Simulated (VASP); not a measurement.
These are PBEsol GGA, VASP's PBE PAW potentials (set 64) (plane waves; VASP 6.6.1) values and carry that method's errors.

A VASP calculation is set up with these files.

File POSCAR:
```
SrSe
1.0
  0.0000000000   3.1200000000   3.1200000000
  3.1200000000   0.0000000000   3.1200000000
  3.1200000000   3.1200000000   0.0000000000
Sr Se
1 1
direct
  0.0000000000   0.0000000000   0.0000000000
  0.5000000000   0.5000000000   0.5000000000
```

### KPOINTS
```
Automatic mesh
0
Gamma
7 7 7
0 0 0
```

**INCAR**
```
ALGO  =  Normal
EDIFF  =  1E-6
EDIFFG  =  -0.01
ENCUT  =  400
GGA  =  PS
IBRION  =  2
ISIF  =  3
ISMEAR  =  0
LASPH  =  .True.
LCHARG  =  .False.
LMAXMIX  =  4
LREAL  =  .False.
LWAVE  =  .False.
NELM  =  100
NSW  =  60
PREC  =  Accurate
SIGMA  =  0.05
SYSTEM  =  SrSe
```

POTCAR, in this order: Sr_sv Se (PBE.64 set). Program: vasp_std.

Q: Predict the energy per atom (σ→0), volume per atom.

A: 
```
Item                            Value
---------------------  --------------
energy per atom (σ→0)  -4.916 eV/atom
volume per atom        29.85 Å^3/atom
```

### OSZICAR
```
...
       N       E                     dE             d eps       ncg     rms          rms(c)
DAV:   1    -0.983284647067E+01   -0.11406E-02   -0.24630E-02   556   0.124E+00    0.256E-01
DAV:   2    -0.983206972809E+01    0.77674E-03   -0.19717E-03   600   0.363E-01    0.117E-01
DAV:   3    -0.983180389082E+01    0.26584E-03   -0.60867E-04   788   0.169E-01    0.100E-01
DAV:   4    -0.983180753561E+01   -0.36448E-05   -0.54269E-05   892   0.452E-02    0.556E-02
DAV:   5    -0.983181146222E+01   -0.39266E-05   -0.54408E-05   796   0.411E-02    0.962E-03
DAV:   6    -0.983181128303E+01    0.17919E-06   -0.99888E-07   384   0.833E-03
   3 F= -.98318113E+01 E0= -.98318113E+01  d E =-.255954E-02
```

The compound is SrSe in the rock salt structure. This run relaxes it. Symmetry was kept, so distortions that lower it aren't found.
